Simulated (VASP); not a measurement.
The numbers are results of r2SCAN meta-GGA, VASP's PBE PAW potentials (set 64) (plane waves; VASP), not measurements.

Input for VASP

### INCAR
```
SYSTEM=GdS
PREC=Accurate; ENCUT=480; LREAL=.FALSE.
LASPH=.TRUE.
EDIFF=1E-7; NELM=100; ALGO=Normal
LMAXMIX=6; LMIXTAU=.TRUE.
ISMEAR=1; SIGMA=0.1
METAGGA=R2SCAN
ISIF=2
LWAVE=.FALSE.; LCHARG=.FALSE.
```

### KPOINTS
```
Automatic mesh
0
Gamma
10 10 10
0 0 0
```

### POSCAR
```
GdS
1.0
  0.0000000000   2.7858417239   2.7858417239
  2.7858417239   0.0000000000   2.7858417239
  2.7858417239   2.7858417239   0.0000000000
Gd S
1 1
Cart
  0.0000000000   0.0000000000   0.0000000000
  2.7858417239   2.6358417241   2.7858417239
```

POTCAR, in this order: Gd_3 S (PBE.64 set). Program: vasp_std.

The resulting files:

File OSZICAR:
```
       N       E                     dE             d eps       ncg     rms          rms(c)
DAV:   1     0.130794658203E+02    0.13079E+02   -0.66215E+03  2244   0.114E+03
DAV:   2    -0.426619030984E+02   -0.55741E+02   -0.51323E+02  2878   0.214E+02
DAV:   3    -0.456196610080E+02   -0.29578E+01   -0.28542E+01  3031   0.395E+01
DAV:   4    -0.456719584593E+02   -0.52297E-01   -0.51560E-01  3263   0.491E+00
DAV:   5    -0.456731433079E+02   -0.11848E-02   -0.11265E-02  3058   0.512E-01    0.252E+01
DAV:   6    -0.430829620696E+02    0.25902E+01   -0.12481E+00  2755   0.107E+01    0.149E+01
DAV:   7    -0.431456468519E+02   -0.62685E-01   -0.44164E-01  2765   0.631E+00    0.264E+00
DAV:   8    -0.431009710941E+02    0.44676E-01   -0.37301E-01  2560   0.722E+00    0.106E+00
DAV:   9    -0.430908482910E+02    0.10123E-01   -0.29989E-01  2649   0.478E+00    0.153E+00
DAV:  10    -0.431366519040E+02   -0.45804E-01   -0.10357E-01  2631   0.289E+00    0.236E-01
DAV:  11    -0.431370772081E+02   -0.42530E-03   -0.19045E-03  3166   0.374E-01    0.196E-01
DAV:  12    -0.431378553321E+02   -0.77812E-03   -0.45692E-04  2621   0.196E-01    0.624E-02
DAV:  13    -0.431386366041E+02   -0.78127E-03   -0.90497E-04  2723   0.254E-01    0.986E-03
DAV:  14    -0.431386613329E+02   -0.24729E-04   -0.15156E-05  2979   0.365E-02    0.873E-03
DAV:  15    -0.431386684854E+02   -0.71525E-05   -0.57960E-06  2665   0.228E-02    0.428E-03
DAV:  16    -0.431386785940E+02   -0.10109E-04   -0.77010E-06  2607   0.306E-02    0.739E-03
DAV:  17    -0.431386773191E+02    0.12749E-05   -0.34047E-07  2847   0.665E-03    0.480E-03
DAV:  18    -0.431386811792E+02   -0.38600E-05   -0.10067E-06  2469   0.909E-03    0.237E-03
DAV:  19    -0.431386803867E+02    0.79245E-06   -0.20312E-07  2720   0.536E-03    0.141E-03
DAV:  20    -0.431386808506E+02   -0.46390E-06   -0.50383E-08  1389   0.243E-03    0.774E-04
DAV:  21    -0.431386804231E+02    0.42753E-06   -0.12700E-08  1338   0.112E-03    0.446E-04
DAV:  22    -0.431386805851E+02   -0.16200E-06   -0.16515E-08  1290   0.134E-03    0.133E-04
DAV:  23    -0.431386806093E+02   -0.24161E-07   -0.26714E-09  1284   0.622E-04
   1 F= -.43138681E+02 E0= -.43138762E+02  d E =0.245256E-03
```

### OUTCAR
```
------------------------ aborting loop because EDIFF is reached ----------------------------------------
  FORCE on cell =-STRESS in cart. coord.  units (eV):
  Direction    XX          YY          ZZ          XY          YZ          ZX
  --------------------------------------------------------------------------------------
  Total       -0.0322009      0.8327272     -0.0322009     -0.0000000     -0.0000000      0.0000000
  in kB       -1.1931079     30.8541795     -1.1931079     -0.0000000     -0.0000000      0.0000000
  external PRESSURE =       9.4893213 kB  Pullay stress =       0.0000000 kB
  volume of cell :       43.24
      direct lattice vectors                 reciprocal lattice vectors
     0.000000000  2.785841724  2.785841724    -0.179478969  0.179478969  0.179478969
     2.785841724  0.000000000  2.785841724     0.179478969 -0.179478969  0.179478969
     2.785841724  2.785841724  0.000000000     0.179478969  0.179478969 -0.179478969
 POSITION                                       TOTAL-FORCE (eV/Angst)
 -----------------------------------------------------------------------------------
      0.00000      0.00000      0.00000         0.000000     -1.134903      0.000000
      2.78584      2.63584      2.78584         0.000000      1.134903      0.000000
 -----------------------------------------------------------------------------------
    total drift:                                0.000001     -0.000474      0.000001
  FREE ENERGIE OF THE ION-ELECTRON SYSTEM (eV)
  ---------------------------------------------------
  free  energy   TOTEN  =       -43.1386806093 eV

  energy  without entropy=      -43.1389258653  energy(sigma->0) =      -43.13876236
```
(Selected blocks of OUTCAR.)

The 4f electrons are frozen in the core of the lanthanide potential, so 4f levels, which can set the real gap, and their magnetism are missing.

The structure comes from a computed database's GdS entry (Fm-3m); how it stands against other phases isn't given here. This cell was strained or had an atom moved on purpose. The electron count is odd and the run is not spin-polarised, which forces a metal.
